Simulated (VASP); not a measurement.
OSZICAR of a VASP run on IrF₃ (space group R-3c):

**OSZICAR**
```
       N       E                     dE             d eps       ncg     rms          rms(c)
DAV:   1     0.553322440269E+03    0.55332E+03   -0.28242E+04  2320   0.134E+03
DAV:   2     0.952352219199E+01   -0.54380E+03   -0.52293E+03  2400   0.412E+02
DAV:   3    -0.442780431871E+02   -0.53802E+02   -0.52012E+02  2696   0.134E+02
DAV:   4    -0.461153699687E+02   -0.18373E+01   -0.18207E+01  2752   0.269E+01
DAV:   5    -0.461599703109E+02   -0.44600E-01   -0.44574E-01  2712   0.398E+00    0.356E+01
DAV:   6    -0.416296921645E+02    0.45303E+01   -0.18758E+01  3460   0.348E+01    0.226E+01
DAV:   7    -0.412879119595E+02    0.34178E+00   -0.15024E+00  3324   0.108E+01    0.132E+01
DAV:   8    -0.412128923886E+02    0.75020E-01   -0.32099E-01  3300   0.513E+00    0.125E+00
DAV:   9    -0.412068812303E+02    0.60112E-02   -0.42767E-02  2452   0.146E+00    0.292E-01
DAV:  10    -0.412058607734E+02    0.10205E-02   -0.10022E-02  3144   0.866E-01    0.257E-01
DAV:  11    -0.412057923958E+02    0.68378E-04   -0.11486E-03  2460   0.262E-01    0.118E-01
DAV:  12    -0.412058431949E+02   -0.50799E-04   -0.86451E-05  2660   0.792E-02    0.103E-02
DAV:  13    -0.412058429603E+02    0.23458E-06   -0.11361E-05  2476   0.225E-02    0.398E-03
DAV:  14    -0.412058436825E+02   -0.72224E-06   -0.42740E-06  2088   0.146E-02
   1 F= -.41205844E+02 E0= -.41205839E+02  d E =-.101128E-04
```

Task: Which electronic solver shows in the log?

Result: It is blocked Davidson (ALGO = Normal, or the opening steps of other solvers). The INCAR had ALGO = Normal.

Task: Can the final energy be trusted as converged?

Result: The run converged. It stopped with EDIFF = 1E-6, NELM = 100 (PBEsol GGA, plane waves, VASP's PBE PAW potentials (set 64)).

The structure comes from a computed database's IrF3 entry (R-3c); how it stands against other phases isn't given here. The cell was not relaxed at this level. The run is one of a series of settings (GGA = PS, POTCAR Ir F (PBE.64 set) against the base run), some of them coarse on purpose.
